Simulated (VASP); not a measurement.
Calculation: PBEsol GGA, VASP's PBE PAW potentials (set 64) (plane waves; VASP).

Input for VASP

### KPOINTS
```
Automatic mesh
0
G
  8 8 8
0 0 0
```

### INCAR
```
# general
SYSTEM  = EuSe
PREC    = Accurate
ENCUT   = 480
LREAL   = F
LASPH   = T

# electronic loop
EDIFF   = 1E-7
NELM    = 100
ALGO    = Normal
LMAXMIX = 6

# smearing
ISMEAR  = 0
SIGMA   = 0.05

# functional
GGA     = PS

# ions
ISIF    = 2

# output
LWAVE   = F
LCHARG  = F
```

File POSCAR:
```
EuSe
6.0052750
  0.0000000000   0.4999999725   0.4999999725
  0.4999999725   0.0000000000   0.4999999725
  0.4999999725   0.4999999725   0.0000000000
Eu Se
1 1
Cart
 -0.0166520268   0.0000000000   0.0000000000
  0.4999999725   0.4999999725   0.4999999725
```

POTCAR, in this order: Eu_2 Se (PBE.64 set). Program: vasp_std.

The run wrote:

OSZICAR:
```
       N       E                     dE             d eps       ncg     rms          rms(c)
DAV:   1     0.652129889328E+02    0.65213E+02   -0.56463E+03  1362   0.105E+03
DAV:   2    -0.462495104371E+01   -0.69838E+02   -0.65857E+02  1917   0.275E+02
DAV:   3    -0.104677012530E+02   -0.58428E+01   -0.54988E+01  2073   0.609E+01
DAV:   4    -0.105958486907E+02   -0.12815E+00   -0.12797E+00  2116   0.685E+00
DAV:   5    -0.105969203692E+02   -0.10717E-02   -0.10710E-02  1928   0.622E-01    0.146E+01
DAV:   6    -0.104593495322E+02    0.13757E+00   -0.35072E-01  2089   0.357E+00    0.935E+00
DAV:   7    -0.104663032727E+02   -0.69537E-02   -0.16341E-01  2177   0.264E+00    0.123E+00
DAV:   8    -0.104617222059E+02    0.45811E-02   -0.27684E-02  2091   0.115E+00    0.790E-02
DAV:   9    -0.104618451194E+02   -0.12291E-03   -0.61841E-04  1691   0.216E-01    0.662E-02
DAV:  10    -0.104618994903E+02   -0.54371E-04   -0.77672E-05  2087   0.779E-02    0.398E-02
DAV:  11    -0.104618994831E+02    0.72862E-08   -0.15538E-05  2097   0.264E-02    0.113E-02
DAV:  12    -0.104618994318E+02    0.51214E-07   -0.71548E-07  2079   0.716E-03
   1 F= -.10461899E+02 E0= -.10461899E+02  d E =-.350760E-13
```

**OUTCAR**
```
------------------------ aborting loop because EDIFF is reached ----------------------------------------
  FORCE on cell =-STRESS in cart. coord.  units (eV):
  Direction    XX          YY          ZZ          XY          YZ          ZX
  --------------------------------------------------------------------------------------
  Total        0.2421689     -0.0229966     -0.0229966      0.0000000     -0.0000000      0.0000000
  in kB        7.1662236     -0.6805113     -0.6805113      0.0000000     -0.0000000      0.0000000
  external PRESSURE =       1.9350670 kB  Pullay stress =       0.0000000 kB
  volume of cell :       54.14
      direct lattice vectors                 reciprocal lattice vectors
     0.000000000  3.002637335  3.002637335    -0.166520277  0.166520277  0.166520277
     3.002637335  0.000000000  3.002637335     0.166520277 -0.166520277  0.166520277
     3.002637335  3.002637335  0.000000000     0.166520277  0.166520277 -0.166520277
 POSITION                                       TOTAL-FORCE (eV/Angst)
 -----------------------------------------------------------------------------------
      5.90527      3.00264      3.00264         0.344567      0.000000      0.000000
      3.00264      3.00264      3.00264        -0.344567      0.000000      0.000000
 -----------------------------------------------------------------------------------
    total drift:                               -0.000073     -0.000000     -0.000000
  FREE ENERGIE OF THE ION-ELECTRON SYSTEM (eV)
  ---------------------------------------------------
  free  energy   TOTEN  =       -10.4618994318 eV

  energy  without entropy=      -10.4618994318  energy(sigma->0) =      -10.46189943
```
(Selected blocks of OUTCAR.)

The 4f electrons are frozen in the core of the lanthanide potential, so 4f levels, which can set the real gap, and their magnetism are missing.

The structure comes from a computed database's EuSe entry (Fm-3m); how it stands against other phases isn't given here. This cell was strained or had an atom moved on purpose.
